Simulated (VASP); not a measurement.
# TmI4 (P-62m) in VASP: relaxation of cell and atoms with PBE

Aim: the relaxation of cell and atoms of TmI4 with PBE.

Everything below comes from runs of VASP 6.6.1. Logs are shortened: lines on timing, memory, paths and dates and some standing lists are left out, and cuts for length are marked.

## (1) The cell of the first run

Symmetry: P-62m, No. 189, hexagonal system. Conventional cell: a = 5.718 Å, b = 5.718 Å, c = 7.680 Å, α = 90.00°, β = 90.00°, γ = 120.00°. Tm (site symmetry -62m) has 14 I at 3.84 to 4.92 Å within 5.0 Å. I (site symmetry m2m) has 6 I at 2.65 to 3.07 Å within 3.5 Å. Within 3.5 Å of I (site symmetry -62m) lie 6 I at 2.65 to 3.07 Å.

The cell was generated, and may not be a known phase.

## (2) Relaxation of cell and atoms, PBE

INCAR

```
SYSTEM = TmI4
ALGO = Normal
EDIFF = 1E-7
EDIFFG = -0.08
ENCUT = 500
GGA = PE
GGA_COMPAT = .False.
IBRION = 2
ISIF = 3
ISMEAR = 0
LASPH = .True.
LCHARG = .False.
LMAXMIX = 6
LREAL = .False.
LWAVE = .False.
NELM = 200
NELMIN = 4
NSW = 36
PREC = Accurate
SIGMA = 0.2
```

KPOINTS

```
k-points
0
Gamma
  3 3 2
  0 0 0
```

POSCAR

```
TmI4
1.0
    5.7180081100      0.0000000000      0.0000000000
   -2.8590040500      4.9519402800      0.0000000000
    0.0000000000      0.0000000000      7.6803831100
Tm I
1 4
Direct
    0.0000000000      0.0000000000      0.5000000000
    0.5366660600      0.0000000000      0.0000000000
    0.0000000000      0.5366660600      0.0000000000
    0.4633339400      0.4633339400      0.0000000000
    0.0000000000      0.0000000000      0.0000000000
```

Potentials or basis: VASP PAW PBE potentials, release 64 (Tm_3, I), 4f in core.

Started as:

```console
cat potpaw_PBE.64/Tm_3/POTCAR potpaw_PBE.64/I/POTCAR > POTCAR
mpirun -np 1 vasp_std > vasp.out
```

OUTCAR:

```text
SYSTEM = TmI4
   EDIFF = 1E-7
   EDIFFG = -0.08
   ENCUT = 500
   GGA = PE
   IBRION = 2
   ISIF = 3
   ISMEAR = 0
   LASPH = .True.
   LREAL = .False.
   NELM = 200
   NELMIN = 4
   NSW = 36
   PREC = Accurate

 ion  position               nearest neighbor table
   1  0.000  0.000  0.500-
   2  0.537  0.000  0.000-   5 2.65   4 2.88   4 2.88   3 2.88   3 2.88   5 3.07
   3  0.000  0.537  0.000-   5 2.65   4 2.88   2 2.88   4 2.88   2 2.88   5 3.07
   4  0.463  0.463  0.000-   5 2.65   2 2.88   2 2.88   3 2.88   3 2.88   5 3.07
   5  0.000  0.000  0.000-   3 2.65   2 2.65   4 2.65   3 3.07   2 3.07   4 3.07

  LATTYP: Found a hexagonal cell.
 ALAT       =     5.7180081100
 C/A-ratio  =     1.3431920631

  Lattice vectors:

 A1 = (   5.7180081100,   0.0000000000,   0.0000000000)
 A2 = (  -2.8590040500,   4.9519402800,   0.0000000000)
 A3 = (   0.0000000000,   0.0000000000,   7.6803831100)

Analysis of symmetry for initial positions (statically):
=====================================================================
 Subroutine PRICEL returns:
 Original cell was already a primitive cell.

 Routine SETGRP: Setting up the symmetry group for a
 hexagonal supercell.

 Subroutine GETGRP returns: Found 12 space group operations
 (whereof 12 operations were pure point group operations)
 out of a pool of 24 trial point group operations.

The static configuration has the point symmetry D_3h.

Analysis of symmetry for dynamics (positions and initial velocities):
=====================================================================
 Subroutine PRICEL returns:
 Original cell was already a primitive cell.

 Routine SETGRP: Setting up the symmetry group for a
 hexagonal supercell.

 Subroutine GETGRP returns: Found 12 space group operations
 (whereof 12 operations were pure point group operations)
 out of a pool of 24 trial point group operations.

The dynamic configuration has the point symmetry D_3h.

 Subroutine INISYM returns: Found 12 space group operations
 (whereof 12 operations are pure point group operations),
 and found     1 'primitive' translations

----------------------------------------------------------------------------------------

                                     Primitive cell

  volume of cell :     217.4719

  direct lattice vectors                    reciprocal lattice vectors
     5.718008110  0.000000000  0.000000000     0.174886076  0.100970523  0.000000000
    -2.859004050  4.951940280  0.000000000     0.000000000  0.201941046  0.000000000
     0.000000000  0.000000000  7.680383110     0.000000000  0.000000000  0.130201838

  length of vectors
     5.718008110  5.718008106  7.680383110     0.201941046  0.201941046  0.130201838

  position of ions in fractional coordinates (direct lattice)
     0.000000000  0.000000000  0.500000000
     0.536666060  0.000000000  0.000000000
     1.000000000  0.536666060  0.000000000
     0.463333940  0.463333940  0.000000000
     0.000000000  0.000000000  0.000000000

  ion indices of the primitive-cell ions
   primitive index   ion index
                 1           1
                 2           2
                 3           3
                 4           4
                 5           5

----------------------------------------------------------------------------------------

 KPOINTS: k-points

Automatic generation of k-mesh.
 Grid dimensions read from file:
 generate k-points for:    3    3    2

 Generating k-lattice:

  Cartesian coordinates                     Fractional coordinates (reciprocal lattice)
     0.058295359  0.033656841  0.000000000     0.333333333  0.000000000  0.000000000
     0.000000000  0.067313682  0.000000000     0.000000000  0.333333333  0.000000000
     0.000000000  0.000000000  0.065100919     0.000000000  0.000000000  0.500000000

  Length of vectors
     0.067313682  0.067313682  0.065100919

  Shift w.r.t. Gamma in fractional coordinates (k-lattice)
     0.000000000  0.000000000  0.000000000

 Subroutine IBZKPT returns following result:
 ===========================================

 Found      6 irreducible k-points:

 Following reciprocal coordinates:
            Coordinates               Weight
  0.000000  0.000000  0.000000      1.000000
  0.333333 -0.000000  0.000000      6.000000
  0.333333  0.333333  0.000000      2.000000
  0.000000  0.000000  0.500000      1.000000
  0.333333 -0.000000  0.500000      6.000000
  0.333333  0.333333  0.500000      2.000000
   k-points           NKPTS =      6   k-points in BZ     NKDIM =      6   number of bands    NBANDS=     22
   number of dos      NEDOS =    301   number of ions     NIONS =      5
   total plane-waves  NPLWV =  98784
   dimension x,y,z NGX =    42 NGY =   42 NGZ =   56
   dimension x,y,z NGXF=    84 NGYF=   84 NGZF=  112
   ions per type =               1   4
   NGX,Y,Z   is equivalent  to a cutoff of  12.21, 12.21, 12.12 a.u.
   NGXF,Y,Z  is equivalent  to a cutoff of  24.42, 24.42, 24.24 a.u.
 SYSTEM =  TmI4
   PREC   = accura    normal or accurate (medium, high low for compatibility)
   ISTART =      0    job   : 0-new  1-cont  2-samecut
   ICHARG =      2    charge: 1-file 2-atom 10-const
   ISPIN  =      1    spin polarized calculation?
   LNONCOLLINEAR =      F non collinear calculations
   LSORBIT =      F    spin-orbit coupling
   LASPH  =      T    aspherical Exc in radial PAW
   ENCUT  =  500.0 eV  36.75 Ry    6.06 a.u.  10.43 10.43 14.00*2*pi/ulx,y,z
   NELM   =    200;   NELMIN=  4; NELMDL= -5     # of ELM steps
   EDIFF  = 0.1E-06   stopping-criterion for ELM
   LREAL  =      F    real-space projection
   EDIFFG = -.8E-01   stopping-criterion for IOM
   NSW    =     36    number of steps for IOM
   IBRION =      2    ionic relax: 0-MD 1-quasi-New 2-CG
   NFREE  =      1    steps in history (QN), initial steepest desc. (CG)
   ISIF   =      3    stress and relaxation
   ISYM   =      2    0-nonsym 1-usesym 2-fastsym
   POTIM  = 0.5000    time-step for ionic-motion
   TEBEG  =    0.0;   TEEND  =   0.0 temperature during run
   PSTRESS=    0.0 pullay stress
   NELECT =      37.0000    total number of electrons
   NUPDOWN=      -1.0000    fix difference up-down
   EMIN   =  10.00;   EMAX   =-10.00  energy-range for DOS
   EFERMI =   0.00;   METHOD = LEGACY
   ISMEAR =     0;   SIGMA  =   0.20  broadening in eV -4-tet -1-fermi 0-gaus
   EFERMI_NEDOS =   21; number of points for ismear=-14 and -15
   IALGO  =     38    algorithm
   IMIX   =      4    mixing-type and parameters
     AMIX     =   0.40;   BMIX     =  1.00
     AMIX_MAG =   1.60;   BMIX_MAG =  1.00
  volume/ion in A,a.u.               =      43.49       293.51
  Fermi-wavevector in a.u.,A,eV,Ry     =   0.907140  1.714246 11.196278  0.822903
  Thomas-Fermi vector in A             =   2.030912
   LORBIT       =      0    0 simple, 1 ext, 2 COOP (PROOUT), +10 PAW based schemes
   GGA     = PE    functional components
   LHFCALC =     F    Hartree Fock is set to
   AEXX    =    0.0000 exact exchange contribution
   IVDW    =     0    specifies the selected vdW correction
   LEPSILON=     F    determine dielectric tensor
   LRPA    =     F    only Hartree local field effects (RPA)
 conjugate gradient relaxation of ions
 non-spin polarized calculation
 Gauss-broadening in eV      SIGMA  =   0.20
  energy-cutoff  :      500.00
  volume of cell :      217.47
 maximum number of plane-waves:      5537
 NGX is ok and might be reduce to    42
   NGX = 21   NGY = 21   NGZ = 29

--------------------------------------- Ionic step        1  -------------------------------------------

 number of electron      36.9999997 magnetization

 Free energy of the ion-electron system (eV)
  ---------------------------------------------------
  ext. energy  EPLUGINS =         0.00000000
  ---------------------------------------------------
  free energy    TOTEN  =        -0.64074996 eV

  energy without entropy =       -0.46620628  energy(sigma->0) =       -0.55347812

------------------------ aborting loop because EDIFF is reached ----------------------------------------

  FORCE on cell =-STRESS in cart. coord.  units (eV):
  Direction    XX          YY          ZZ          XY          YZ          ZX
  --------------------------------------------------------------------------------------
  -------------------------------------------------------------------------------------
  Total       40.1203887     40.1203886     -2.6999520      0.0000000      0.0000000      0.0000000
  in kB      295.5783801    295.5783798    -19.8913190      0.0000003      0.0000000      0.0000000
  external PRESSURE =     190.4218136 kB  Pullay stress =       0.0000000 kB
[... 98 lines left out ...]
  FREE ENERGIE OF THE ION-ELECTRON SYSTEM (eV)
  ---------------------------------------------------
  free  energy   TOTEN  =        -7.7361504181 eV

  energy  without entropy=       -7.6371528828  energy(sigma->0) =       -7.68665165

 E-fermi :  -0.1491     XC(G=0):  -6.0305

 val. band max:       -0.2406639738   @ k =   0.3333   0.3333   0.5000
 cond. band min:      -0.1058698276   @ k =   0.3333  -0.0000   0.5000
 fundamental gap:      0.1347941462
 Fermi energy:        -0.1490609409

 k-point     1 :       0.0000    0.0000    0.0000
  band No.  band energies     occupation
      1     -28.6945      2.00000
      2     -28.6945      2.00000
      3     -28.6095      2.00000
      4     -12.7803      2.00000
      5     -11.8135      2.00000
      6     -11.4333      2.00000
[... 124 lines left out ...]
      6     -11.8861      2.00000
[... 14 lines left out ...]
     21       0.7300      0.00000
     22       0.7300      0.00000

[... ionic steps 4 to 16 ...]

--------------------------------------- Ionic step       17  -------------------------------------------

 number of electron      37.0000006 magnetization

------------------------ aborting loop because EDIFF is reached ----------------------------------------

  FORCE on cell =-STRESS in cart. coord.  units (eV):
  Direction    XX          YY          ZZ          XY          YZ          ZX
  --------------------------------------------------------------------------------------
  -------------------------------------------------------------------------------------
  Total       -0.2101433     -0.2101433     -0.2143445     -0.0000000      0.0000000      0.0000000
  in kB       -1.2529708     -1.2529708     -1.2780204     -0.0000000      0.0000000      0.0000000
  external PRESSURE =      -1.2613207 kB  Pullay stress =       0.0000000 kB
[... 63 lines left out ...]
  energy  without entropy=       -9.5456176903  energy(sigma->0) =       -9.59663727

--------------------------------------- Ionic step       19  -------------------------------------------

 number of electron      37.0000012 magnetization

 Free energy of the ion-electron system (eV)
  ---------------------------------------------------
  ext. energy  EPLUGINS =         0.00000000
  ---------------------------------------------------
  free energy    TOTEN  =        -9.65516472 eV

  energy without entropy =       -9.56005551  energy(sigma->0) =       -9.60761012

 E-fermi :   1.5558     XC(G=0):  -7.0619

 val. band max:        1.5140128990   @ k =   0.3333  -0.0000   0.0000
 cond. band min:       1.5974272893   @ k =   0.3333   0.3333   0.0000
 fundamental gap:      0.0834143903
 Fermi energy:         1.5557883664

 k-point     1 :       0.0000    0.0000    0.0000
  band No.  band energies     occupation
      1     -26.7989      2.00000
      2     -26.7989      2.00000
      3     -26.6309      2.00000
      4     -12.3384      2.00000
      5     -10.6525      2.00000
      6      -9.9915      2.00000
[... 171 lines left out ...]
  FREE ENERGIE OF THE ION-ELECTRON SYSTEM (eV)
  ---------------------------------------------------
  free  energy   TOTEN  =        -9.6551647237 eV

  energy  without entropy=       -9.5600555091  energy(sigma->0) =       -9.60761012

 reached required accuracy - stopping structural energy minimisation
```

Wall time 7.7 min (1 thread of Intel Xeon 6975P-C (Granite Rapids), shared host); peak memory 0.33 GiB.

Results:

- Free energy: -9.6552 eV
- Relaxed volume: 52.82 Å³/atom
- Relaxed cell: a = 7.341 Å, b = 7.341 Å, c = 5.659 Å, α = 90.00°, β = 90.00°, γ = 120.00°
- Space group after relaxing (to 0.1 Å): P6/mmm (No. 191)
- Pressure after relaxing: 0.0 GPa
- Largest force after relaxing: 0.044 eV/Å
- Band gap on the k mesh: zero (an odd number of electrons rules out a gap without spin polarisation)

Forces in eV/Å, atoms in the order of the input:
```
Tm   0.000  0.000  0.000
I   -0.044  0.000  0.000
I    0.022 -0.039  0.000
I    0.022  0.039  0.000
I    0.000  0.000  0.000
```

Final structure:
```
CELL_PARAMETERS angstrom
7.34125 0.00000 0.00000
-3.67063 6.35771 0.00000
0.00000 0.00000 5.65864
ATOMIC_POSITIONS crystal
Tm 0.00000 0.00000 0.50000
I 0.50313 0.00000 0.00000
I 0.00000 0.50313 0.00000
I 0.49687 0.49687 0.00000
I 0.00000 0.00000 0.00000
```

Levels at points of the mesh, in eV from the Fermi level:
| k point | band 15 | band 16 | band 17 | band 18 | band 19 | band 20 | band 21 | band 22 |
| --- | --- | --- | --- | --- | --- | --- | --- | --- |
| (0.00, 0.00, 0.00) | -0.97 | -0.97 | -0.43 | -0.40 | 0.23 | 0.23 | 0.53 | 0.53 |
| (0.00, 0.00, 0.50) | -1.18 | -1.18 | -0.41 | 0.45 | 0.48 | 0.48 | 1.05 | 1.05 |

Caveat: the k points lie up to 0.56 Å⁻¹ apart in the final cell, too coarse for converged energies and pressures of a metal; the volume moved by over 15 % at a fixed basis, so the end points are rough; the highest band is partly filled, so the run has too few bands; spin-orbit coupling is left out, which moves the levels of the heavy elements; this functional lacks dispersion, which binds layers or chains, so the pressure and a relaxed spacing across them are unreliable; the 4f electrons are frozen in the core, so they carry no moment and show no levels; an odd number of electrons without spin polarisation forces a metal; a magnetic or distorted state may lie lower; the run has no spin polarisation; the relaxation stopped at a loose force limit of 0.08 eV/Å, so its end isn't a converged minimum.

The gap in the log of VASP goes by the Fermi energy; the results here count the filled bands.